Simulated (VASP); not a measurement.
Calculation: r2SCAN meta-GGA, VASP's PBE PAW potentials (set 64) (plane waves; VASP). For the first row: Run with 400 eV cut-off, 10×10×7 Γ-centred mesh, tetrahedra with Blöchl corrections, potentials Ni Sb.

```
system            energy (eV/atom)
----------------  ----------------
NiSb (NiAs type)          -19.0882
Ni (fcc)                  -11.9422
Sb (a7)                   -25.6976
```

The references are the elements' solids at the same level; no temperature or zero-point terms are added.  Spin-orbit coupling is left out.

**Question.** What is the formation energy per atom of NiSb?

**Answer.** The references average (2×(-11.9422) + 2×(-25.6976))/4 = -18.8199 eV, so the formation energy is -19.0882 − (-18.8199) = -0.268 eV/atom.
